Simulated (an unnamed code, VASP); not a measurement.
**Sb2Se3: VASP beside the unnamed code**

Wanted: the spread between two codes on one cell, functional and k mesh. The cell is taken from a series of runs on this material, whose earlier steps may have relaxed, scaled, displaced or heated it; both programs get it as it stands.

Calculated with the unnamed code; plane waves, with VASP 6.6.1 beside it; PBE.

## (1) The structure

The cell holds 5 atoms: 3 Se and 2 Sb. Its edges and angles: a = 4.063 Å, b = 4.063 Å, c = 37.000 Å, α = 90.0°, β = 90.0°, γ = 120.0°. Vacuum lies along c.

## (2) the unnamed code: single point, PBE

The unnamed code runs on its PAW soft_1 files.

With cell and atoms fixed, the geometry can't cause a difference; cores, projectors, grids and the points listed under the comparison can.

input.yaml reads:

```yaml
crystal:
  lattice:
    - [4.0634055082, 0.0, 0.0]
    - [-2.0317027541, 3.519012396, 0.0]
    - [0.0, 0.0, 37.0]
  atoms:
    - { symbol: Se, position: [0.0, 0.0, 0.5] }
    - { symbol: Sb, position: [0.3333333333, 0.6666666667, 0.5511895415] }
    - { symbol: Sb, position: [0.6666666667, 0.3333333333, 0.4488104585] }
    - { symbol: Se, position: [0.6666666667, 0.3333333333, 0.5932210228] }
    - { symbol: Se, position: [0.3333333333, 0.6666666667, 0.4067789772] }
  periodic: [true, true, false]
kpoints:
  mp_grid: { grid: [12, 12, 1] }
hamiltonian:
  xc: pbe
  pseudopotentials: { kind: paw, paw: { folder: soft_1 } }
scf:
  occupations: { method: fixed }
  n_extra_bands: 49
output:
  optics: { e_range: [0, 12], de: 0.05, sigma: 0.1 }
```

Started as:

```bash
$ dft run input.yaml --threads 4 --pin off --max-ram 17510MiB --backend cpu --events-out ev --progress --plain --runs-dir out
```

Numbers of over 12 decimals in the logs are rounded to 6 here.

Output:

```text
scf.n_extra_bands = 49 over 39 filled bands (N_el = 78.0): the run solves 88 bands
Engine: dft, aarch64-unknown-linux-gnu
Pseudopotentials: kind: paw
Pseudopotential: Se, paw, valence charge 16, recommended cutoff 420 eV (normal), soft_1/Se.paw
Pseudopotential: Sb, paw, valence charge 15, recommended cutoff 420 eV (normal), soft_1/Sb.paw
Functional definition: PBE
  parameter kappa = 0.804
  parameter beta = 0.066725
  exchange = pbe_x(kappa = kappa, mu = beta*pi^2/3)
  correlation = pbe_c(beta = beta)
Crystal: 5 atoms, lattice volume = 529.069 Å³
Basis set: ecut = 420 eV, 10299 PW (Γ)
Bands: 88, of which v1, the nominal top of the filled ones, is band 39 counted from 1 (38 counted from 0)
Symmetry: 12 space group operations
Space group: P-3m1 (ITA 164), of the structure as read, at distance tolerance 8.1e-5 Å
k-points: 19 of 144
Non-local potential: Se, projectors of the file, l = 0: 2, l = 1: 2, l = 2: 3, l = 3: 1
Non-local potential: Sb, projectors of the file, l = 0: 2, l = 1: 2, l = 2: 2, l = 3: 1
PAW form: soft (Blöchl's): semilocal exchange-correlation on the pseudo side does not see the compensation charge
PAW one-centre angular grid: Se, 590 points (default); XC on 64 Gauss nodes
PAW one-centre angular grid: Sb, 590 points (default); XC on 64 Gauss nodes
Initial density: superposition of atomic densities (neutral atoms: chi_scale 0, normalization atom)
Initial wavefunctions: pseudopotential atomic-orbital guess
Functional: x = pbe(κ = 0.804, μ = 0.219515), c = pbe(β = 0.066725)
SCF iter   1: F=—  HF=-29378.290686 eV  |F-HF|=—  |Δ(HF+E_count)|=         —  Δρ=1.44e-2  dr2=2.59e0  ethr=3.10e-3  ⟨swp⟩=6.0  Hψ=5906  notcnv=0  defer=886
preconditioner: auto → Resta (q_TF=auto, 1.983 Å⁻¹)  ε∞=1.3  [insulator: Δε(μ)=0.905 eV  Ē_g=16.434 eV  n_scr=88 (ndim 8)  ℏωp=8.5 eV  f_vac=0.719  ε∞_Penn≈1.3  vacuum switching on, ρ_ref=2.0e-2 e/Å³]
SCF iter   2: F=—  HF=-29378.158636 eV  |F-HF|=—  |Δ(HF+E_count)|=   1.32e-1  Δρ=1.03e-2  dr2=4.30e0  ethr=3.10e-3  ⟨swp⟩=3.8  Hψ=2350  notcnv=0  defer=885
SCF iter   3: F=—  HF=-29377.916030 eV  |F-HF|=—  |Δ(HF+E_count)|=   2.43e-1  Δρ=7.36e-3  dr2=1.98e0  ethr=3.10e-3  ⟨swp⟩=3.3  Hψ=1913  notcnv=0  defer=882
SCF iter   4: F=—  HF=-29377.730981 eV  |F-HF|=—  |Δ(HF+E_count)|=   1.85e-1  Δρ=3.73e-3  dr2=2.89e-1  ethr=2.54e-3  ⟨swp⟩=2.1  Hψ=1337  notcnv=0  defer=881
SCF iter   5: F=—  HF=-29377.701532 eV  |F-HF|=—  |Δ(HF+E_count)|=   2.94e-2  Δρ=7.62e-4  dr2=3.30e-3  ethr=3.71e-4  ⟨swp⟩=3.0  Hψ=1391  notcnv=0  defer=890
SCF iter   6: F=—  HF=-29377.701400 eV  |F-HF|=—  |Δ(HF+E_count)|=   1.32e-4  Δρ=1.87e-4  dr2=1.67e-4  ethr=4.24e-6  ⟨swp⟩=3.3  Hψ=1814  notcnv=0  defer=891
SCF iter   7: F=—  HF=-29377.701446 eV  |F-HF|=—  |Δ(HF+E_count)|=   4.54e-5  Δρ=5.86e-5  dr2=3.35e-5  ethr=2.14e-7  ⟨swp⟩=3.8  Hψ=2032  notcnv=0  defer=891
SCF iter   8: F=—  HF=-29377.701445 eV  |F-HF|=—  |Δ(HF+E_count)|=   1.06e-6  Δρ=1.56e-5  dr2=1.41e-6  ethr=4.29e-8  ⟨swp⟩=2.8  Hψ=1614  notcnv=0  defer=885
SCF iter   9: F=—  HF=-29377.701419 eV  |F-HF|=—  |Δ(HF+E_count)|=   2.57e-5  Δρ=3.15e-6  dr2=3.62e-8  ethr=1.81e-9  ⟨swp⟩=2.5  Hψ=2207  notcnv=0  defer=886
SCF iter  10: F=—  HF=-29377.701419 eV  |F-HF|=—  |Δ(HF+E_count)|=   4.28e-8  Δρ=6.14e-7  dr2=1.70e-9  ethr=4.64e-11  ⟨swp⟩=3.0  Hψ=1673  notcnv=0  defer=882
SCF iter  11: F=—  HF=-29377.701419 eV  |F-HF|=—  |Δ(HF+E_count)|=   1.85e-9  Δρ=1.38e-7  dr2=6.33e-11  ethr=2.18e-12  ⟨swp⟩=3.0  Hψ=1667  notcnv=0  defer=881
SCF iter  12: F=—  HF=-29377.701419 eV  |F-HF|=—  |Δ(HF+E_count)|=  1.31e-10  Δρ=3.60e-8  dr2=2.28e-11  ethr=1.00e-12  ⟨swp⟩=32.7  Hψ=23069  notcnv=0
SCF iter  13: F=-29377.701419 eV  HF=-29377.701419 eV  |F-HF|=1.02e-10  |Δ(HF+E_count)|=  5.46e-11  Δρ=1.22e-8  dr2=2.57e-12  ethr=1.00e-12  ⟨swp⟩=3.0  Hψ=2667  notcnv=0
SCF 1 converged in 13 iterations: F = -29377.701419 eV  dr2 = 2.57e-12
  greatest PAW one-centre occupation: 1.000 electrons in one spin orbital (limit 2), on the Se atom at site 4 (counted from 0), in its partial waves of l = 2
Optics k sum: 0 of 19 k-points
Optics k sum: 1 of 19 k-points
[...]
Optics k sum: 19 of 19 k-points
NSCF: frozen V_eff on 1 k-points
NSCF: frozen V_eff on 1 k-points
[...]
SCF converged after 13 iterations
Free energy (F): -29377.701419 eV
Harris-Foulkes:  -29377.701419 eV  (|F-HF|=1.02e-10)
Internal energy: -29377.701419 eV  (E = F + TS)
E sigma→0 (E₀):  -29377.701419 eV
Fermi energy:    -5.512470 eV
--- Per-component energies (eV) ---
  E_band       = -2582.183179
  E_kinetic    = 651.493134
  E_local      = -254509.281371  (includes V_loc(G=0)·N_el)
  E_nonlocal   = -287.030458
  E_hartree    = 126640.807915
  E_xc         = -453.454810
  E_vxc        = -452.585948  (∫ρ·V_xc dr)
  E_paw        = -15470.198546  (= ΣΔE_a)
  E_vpaw       = -1266.393214  (= ΣTr[D̂ρ^β])
  E_aug_tail   = -0.000847  (compensation charges beyond the density's cutoff)
  E_ewald      = 114049.963565
  E_smearing   = -0.000000  (= −TS)
  E_closure    = 0.000000  (closes the sum)
  Σ components = -29377.701419   (vs F -29377.701419, Δ=0.00e0)
--- Band table (eV; the first three rows and the last of 19) ---
  k-point 0: bands = [... 35 lower, -6.6209, -6.6209, -6.4961, -5.8583, -4.9589, -3.9374, -3.9374, -3.1174, ... 45 higher]
  k-point 1: bands = [... 35 lower, -7.0778, -6.5588, -6.0893, -5.5792, -4.5625, -4.0944, -3.8222, -3.0749, ... 45 higher]
  k-point 2: bands = [... 35 lower, -7.2615, -6.5300, -5.9992, -5.6345, -4.2495, -3.5706, -3.4802, -3.0381, ... 45 higher]
  k-point 18: bands = [... 35 lower, -8.2615, -7.3320, -6.0448, -6.0448, -3.6421, -2.7978, -2.7978, -1.5401, ... 45 higher]
  ° read free of the cell's end (the report's vacuum.weakly_bound_levels)
  °? not known for the slab's own: over its row's bound_up_to_ev there, or no deeper under its free states than its continued_xc_part_ev in size
```

The job ended after 69 s (4 threads of Arm Neoverse V2, shared host; peak memory 1.9 GiB).

## (3) VASP: single point, PBE

The same cell, functional and mesh now go to VASP, with its own data sets.

Lines of VASP's logs that name or quote its potential files are left out.

INCAR reads:

```
SYSTEM = Sb2Se3
PREC = Accurate
ENCUT = 400
EDIFF = 1E-06
NELM = 120
ISMEAR = 0
SIGMA = 0.01
LREAL = .FALSE.
ALGO = Normal
GGA = PE
NBANDS = 20
LORBIT = 11
LWAVE = .FALSE.
LCHARG = .FALSE.
ISIF = 2
LDIPOL = .TRUE.
IDIPOL = 3
DIPOL = 0.5 0.5 0.5
LVHAR = .TRUE.
LASPH = .TRUE.
GGA_COMPAT = .FALSE.
EFERMI = MIDGAP
NELMDL = -8
KPAR = 2
```

POSCAR reads:

```
Sb2Se3
1.0
    4.0634055082      0.0000000000      0.0000000000
   -2.0317027541      3.5190123960      0.0000000000
    0.0000000000      0.0000000000     37.0000000000
Se Sb
3 2
Direct
    0.0000000000      0.0000000000      0.5000000000
    0.6666666667      0.3333333333      0.5932210228
    0.3333333333      0.6666666667      0.4067789772
    0.3333333333      0.6666666667      0.5511895415
    0.6666666667      0.3333333333      0.4488104585
```

KPOINTS reads:

```
Automatic mesh
0
Gamma
12 12 1
0 0 0
```

Potentials, in the order of the species: Se and Sb (PBE family, release 64).

Started as:

```bash
$ mpirun -np 2 vasp_std
```

Output:

```text
[banner, memory and clock lines left out]
running    2 mpi-ranks, on    1 nodes
 distrk:  each k-point on    1 cores,    2 groups
 distr:  one band on    1 cores,    1 groups

 POSCAR found type information on POSCAR SeSb
 POSCAR found :  2 types and       5 ions
 LDA part: xc-table for (Slater+PW92), standard interpolation
 POSCAR, INCAR and KPOINTS ok, starting setup
 FFT: planning ... GRIDC
 FFT: planning ... GRID_SOFT
 FFT: planning ... GRID
 WAVECAR not read
 entering main loop
       N       E                     dE             d eps       ncg     rms          rms(c)
DAV:   1     0.202646090708E+03    0.20265E+03   -0.71848E+03   760   0.777E+02
DAV:   2     0.117955111463E+02   -0.19085E+03   -0.18512E+03  1168   0.158E+02
DAV:   3    -0.193532388373E+02   -0.31149E+02   -0.30537E+02   940   0.735E+01
DAV:   4    -0.206379922718E+02   -0.12848E+01   -0.12739E+01   976   0.182E+01
DAV:   5    -0.206662241543E+02   -0.28232E-01   -0.28188E-01  1008   0.264E+00
DAV:   6    -0.206668125890E+02   -0.58843E-03   -0.58833E-03  1040   0.391E-01
DAV:   7    -0.206668293350E+02   -0.16746E-04   -0.16746E-04  1112   0.552E-02
DAV:   8    -0.206668295104E+02   -0.17539E-06   -0.17541E-06   852   0.468E-03    0.561E+00
DAV:   9    -0.200838985011E+02    0.58293E+00   -0.16813E+00   792   0.549E+00    0.376E+00
DAV:  10    -0.200855223064E+02   -0.16238E-02   -0.32913E-01   848   0.336E+00    0.126E+00
DAV:  11    -0.200881201977E+02   -0.25979E-02   -0.61648E-02   844   0.147E+00    0.520E-01
DAV:  12    -0.200882663891E+02   -0.14619E-03   -0.69362E-03   844   0.470E-01    0.283E-01
DAV:  13    -0.200886324175E+02   -0.36603E-03   -0.11135E-03   904   0.206E-01    0.791E-02
DAV:  14    -0.200886251606E+02    0.72570E-05   -0.47849E-04   864   0.126E-01    0.249E-02
DAV:  15    -0.200886450494E+02   -0.19889E-04   -0.65363E-05   864   0.491E-02    0.142E-02
DAV:  16    -0.200886615011E+02   -0.16452E-04   -0.16626E-05   864   0.228E-02    0.492E-03
DAV:  17    -0.200886689128E+02   -0.74117E-05   -0.20426E-06   640   0.854E-03    0.248E-03
DAV:  18    -0.200886743686E+02   -0.54558E-05   -0.25561E-07   496   0.298E-03    0.135E-03
DAV:  19    -0.200886802592E+02   -0.58906E-05   -0.13890E-07   528   0.189E-03    0.391E-04
DAV:  20    -0.200886869297E+02   -0.66705E-05   -0.14054E-07   588   0.140E-03    0.706E-04
DAV:  21    -0.200886895478E+02   -0.26181E-05   -0.33355E-08   488   0.715E-04    0.508E-04
DAV:  22    -0.200886910000E+02   -0.14521E-05   -0.43736E-08   528   0.632E-04    0.158E-04
DAV:  23    -0.200886912787E+02   -0.27878E-06   -0.89759E-09   464   0.387E-04
   1 F= -.20088691E+02 E0= -.20088691E+02  d E =0.000000E+00
```

OUTCAR, selected parts (step 3):

```text
ion  position               nearest neighbor table
   1  0.000  0.000  0.500-   4 3.02   5 3.02   5 3.02   4 3.02   5 3.02   4 3.02
   2  0.667  0.333  0.593-   4 2.81   4 2.81   4 2.81
   3  0.333  0.667  0.407-   5 2.81   5 2.81   5 2.81
   4  0.333  0.667  0.551-   2 2.81   2 2.81   2 2.81   1 3.02   1 3.02   1 3.02
   5  0.667  0.333  0.449-   3 2.81   3 2.81   3 2.81   1 3.02   1 3.02   1 3.02

  LATTYP: Found a hexagonal cell.
 ALAT       =     4.0634055082
 C/A-ratio  =     9.1056627071

 Subroutine GETGRP returns: Found 12 space group operations
 (whereof 12 operations were pure point group operations)

The static configuration has the point symmetry D_3d.

 Found     19 irreducible k-points:

   k-points           NKPTS =     19   k-points in BZ     NKDIM =     19   number of bands    NBANDS=     20

   dimension x,y,z NGX =    28 NGY =   28 NGZ =  250
   dimension x,y,z NGXF=    56 NGYF=   56 NGZF=  500

   ENCUT  =  400.0 eV  29.40 Ry    5.42 a.u.   6.63  6.63 60.34*2*pi/ulx,y,z

   NELECT =      28.0000    total number of electrons

 k-points in reciprocal lattice and weights: Automatic mesh
   0.00000000  0.00000000  0.00000000       0.007
   0.08333333  0.00000000  0.00000000       0.042
   0.16666667  0.00000000  0.00000000       0.042
   0.25000000  0.00000000  0.00000000       0.042
   0.33333333  0.00000000  0.00000000       0.042
   0.41666667  0.00000000  0.00000000       0.042
   0.50000000  0.00000000  0.00000000       0.021
   0.08333333  0.08333333  0.00000000       0.042
   0.16666667  0.08333333  0.00000000       0.083
[...]
0.33333333  0.25000000  0.00000000       0.083
   0.33333333  0.33333333  0.00000000       0.014

 dipolmoment           0.000000      0.000000     -0.000000 electrons x Angstroem

 average (electrostatic) potential at core
       1 -60.7739       2 -60.8721       3 -60.8721       4 -96.0406       5 -96.0406

 E-fermi :  -2.6320

 k-point     1 :       0.0000    0.0000    0.0000
  band No.  band energies     occupation
    ...
     10      -4.4152      2.00000
     11      -4.0107      2.00000
     12      -4.0107      2.00000
     13      -3.8804      2.00000
     14      -3.2597      2.00000
     15      -2.3616      0.00000
     16      -1.3305      0.00000
     17      -1.3305      0.00000
     18      -0.5019      0.00000
     19      -0.2726      0.00000
    ...

 k-point     2 :       0.0833    0.0000    0.0000
  band No.  band energies     occupation
    ...
     10      -4.4990      2.00000
     11      -4.4682      2.00000
     12      -3.9487      2.00000
     13      -3.4761      2.00000
     14      -2.9735      2.00000
     15      -1.9629      0.00000
     16      -1.4905      0.00000
     17      -1.2151      0.00000
     18      -0.4694      0.00000
     19      -0.1605      0.00000
    ...

 k-point     3 :       0.1667    0.0000    0.0000
  band No.  band energies     occupation
    ...
     10      -4.7463      2.00000
     11      -4.6502      2.00000
     12      -3.9199      2.00000
     13      -3.3855      2.00000
     14      -3.0228      2.00000
     15      -1.6517      0.00000
     16      -0.9627      0.00000
     17      -0.8768      0.00000
     18      -0.4328      0.00000
     19       0.1263      0.00000
    ...

  Total        0.0423977      0.0423977     -0.0066556      0.0000000     -0.0000000      0.0000000
  in kB        0.1283927      0.1283927     -0.0201550      0.0000000     -0.0000000      0.0000000
  external PRESSURE =       0.0788768 kB  Pullay stress =       0.0000000 kB

  energy-cutoff  :      400.00
  volume of cell :      529.07
      direct lattice vectors                 reciprocal lattice vectors
     4.063405508  0.000000000  0.000000000     0.246098992  0.142085319  0.000000000
    -2.031702754  3.519012396  0.000000000     0.000000000  0.284170639  0.000000000
     0.000000000  0.000000000 37.000000000     0.000000000  0.000000000  0.027027027

 POSITION                                       TOTAL-FORCE (eV/Angst)
 -----------------------------------------------------------------------------------
      0.00000      0.00000     18.50000         0.000000      0.000000     -0.000000
      2.03170      1.17300     21.94918        -0.000000      0.000000     -0.011098
     -0.00000      2.34601     15.05082         0.000000     -0.000000      0.011098
     -0.00000      2.34601     20.39401         0.000000     -0.000000      0.024293
      2.03170      1.17300     16.60599        -0.000000      0.000000     -0.024293
 -----------------------------------------------------------------------------------
    total drift:                                0.000000      0.000000     -0.000000

  FREE ENERGIE OF THE ION-ELECTRON SYSTEM (eV)
  ---------------------------------------------------
  free  energy   TOTEN  =       -20.0886912787 eV

  energy  without entropy=      -20.0886912787  energy(sigma->0) =      -20.08869128

 vacuum level on the upper side and lower side of the slab         2.612         2.612

 total charge
# of ion       s       p       d       tot
------------------------------------------
    1        1.477   2.290   0.028   3.795
    2        1.486   2.256   0.022   3.764
    3        1.486   2.256   0.022   3.764
    4        1.322   0.889   0.057   2.268
    5        1.322   0.889   0.057   2.268
--------------------------------------------------
tot          7.094   8.579   0.186  15.859

[... 3 further parts left out ...]
```

## (4) Comparison

Known differences besides the potentials themselves: fixed occupations in the unnamed code, narrow Gaussian smearing in VASP; the unnamed code cuts the interaction across the vacuum, VASP repeats the sheet with a dipole correction (LDIPOL); the data sets hold 78 valence electrons in the unnamed code (on its PAW soft_1 files) and 28 in VASP; the cutoff is 420 eV in the unnamed code and 400 eV in VASP. Total energies have different zeros and are not compared.

The two programs side by side:

```
              quantity  unnamed  VASP  difference
gap on the k mesh (eV)   0.554  0.541      +0.013
```

A gap on the mesh is an upper bound, since the band edges may lie between its points. Where the cell holds vacuum, a pressure given here is an average over it and none of the material.

## (5) Results

```
difference in gap on the k mesh (single point, PBE) : 0.013 eV
```

In words: The difference in gap on the k mesh is 0.013 eV (single point, PBE), within the 0.08 eV picked in this series as the mark of a large difference. The data sets hold unlike numbers of valence electrons (78 in the unnamed code and 28 in VASP), so part of the differences may come from the potentials. Such differences can come from data sets, numerical settings and the points named under the comparisons, not from the functional's error against experiment.

[Lines on the potential files, build, host, timing and source positions are cut from VASP's logs without a mark.]

[Logs are printed without paths, hosts, clocks, repeated set-up lines and the standing remarks that a program may print on its own settings, such as how far it seeks lower states.]

[Hosts, paths, dates, database ids (printed as entryN), source tags and the programs' standing remarks are cut or masked in the printed files.]

[VASP runs that did not converge can be left out without a line of their own.]
